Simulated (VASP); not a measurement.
Input:

```xyz
2
Lattice="0.0000 2.4050 2.4050 2.4050 0.0000 2.4050 2.4050 2.4050 0.0000" Properties=species:S:1:pos:R:3 pbc="T T T"
Ca     0.0000     0.0000     0.0000
O      2.4050     2.4050     2.4050
```

Computed with r2SCAN meta-GGA, VASP's PBE PAW potentials (set 64) (plane waves; VASP 6.6.1). Run with 600 eV cut-off, 12×12×12 Γ-centred mesh, Gaussian smearing of 0.050 eV, potentials Ca_sv O.

Each row applies one change to this cell, which was relaxed at other settings and keeps the small stress of the first row; at a fixed cut-off the stress holds a Pulay part, so it need not integrate to ΔE exactly. Stress is in GPa, positive when the cell is compressed; gaps are those on the k-mesh, and 0.00 means metallic.

```tsv
change	ΔE (meV/atom)	σxx	σyy	σzz	largest shear component, with its sign (GPa)	gap (eV)
none	0.0	-0.18	-0.18	-0.18	0.00	4.19
shear strain γ_xy = +0.5 %	0.1	-0.18	-0.18	-0.18	-0.39	4.18
shear strain γ_xy = -0.5 %	0.1	-0.17	-0.17	-0.18	0.39	4.18
shear strain γ_xy = +1.0 %	0.3	-0.19	-0.19	-0.20	-0.78	4.17
shear strain γ_xy = -1.0 %	0.3	-0.20	-0.20	-0.21	0.78	4.17
shear strain γ_xy = +1.5 %	0.8	-0.17	-0.17	-0.19	-1.17	4.16
shear strain γ_xy = -1.5 %	0.8	-0.20	-0.20	-0.22	1.17	4.16
shear strain γ_xy = +2.0 %	1.4	-0.17	-0.17	-0.21	-1.57	4.15
shear strain γ_xy = -2.0 %	1.4	-0.17	-0.17	-0.21	1.57	4.15
shear strain γ_xy = +2.5 %	2.1	-0.16	-0.16	-0.23	-1.96	4.14
shear strain γ_xy = -2.5 %	2.1	-0.16	-0.16	-0.22	1.96	4.14
shear strain γ_xy = +3.0 %	3.1	-0.13	-0.13	-0.22	-2.35	4.13
shear strain γ_xy = -3.0 %	3.1	-0.17	-0.17	-0.26	2.35	4.13
```

Shears of opposite sign are equivalent by symmetry, so the differences between their normal stresses (σxx of -0.13 against -0.17 GPa at ±3.0 %) are numerical noise, about as large as the changes down those three columns. Failed runs are left out, and for metals the shear rows, which the mesh's noise covers.

The compound is CaO in the rock salt structure. The cell was not relaxed at this level.
